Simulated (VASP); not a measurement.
Data:

```
MnO2
1.0
    4.30445     0.00000     0.00000
    0.00000     4.30445     0.00000
    0.00000     0.00000     2.76909
Mn O
2 4
Cartesian
  4.30445   0.00000   0.00000
  2.15223   2.15223   1.38455
  1.29672   1.29672   0.00000
  3.44895   0.85551   1.38455
  0.85551   3.44895   1.38455
  3.00773   3.00773   0.00000
```
Starting moments (μB, in the order of the record's atoms Mn Mn O O O O): 2.1 -2.1 0.0 0.0 0.0 0.0.

Level of theory: LDA (Ceperley-Alder, Perdew-Zunger), VASP's LDA PAW potentials (set 64) (plane waves; VASP). Settings: 620 eV cut-off, 7×7×11 Γ-centred mesh, first-order Methfessel-Paxton smearing of 0.10 eV, potentials Mn_pv O.

Problem. The starting cell is already compressed, at about 4.8 GPa at this level. The ions, cell shape and volume at an external pressure of 10.0 GPa are relaxed. What does this cell relax into?

Solution. 
```
MnO2
1.0
    4.27861     0.00000     0.00000
    0.00000     4.27861     0.00000
    0.00000     0.00000     2.75521
Mn O
2 4
Direct
  0.00000   0.00000   0.00000
  0.50000   0.50000   0.50000
  0.30085   0.30085   0.00000
  0.80085   0.19915   0.50000
  0.19915   0.80085   0.50000
  0.69915   0.69915   0.00000
```
Space group P4_2/mnm (136), at a tolerance of 0.03 Å. The cell ends with 0.00 μB, on the sites 2.04 -2.04 -0.04 0.04 0.04 -0.04 μB.

Problem. How do energy and volume change from the first to the last step?

Solution. The energy (σ→0) changes by +6.7 meV/atom and the volume by -1.7 %, in 6 ionic steps.

The compound is MnO2 in the rutile structure. This run relaxes it under an external pressure of 10 GPa. Symmetry was kept, so distortions that lower it aren't found.
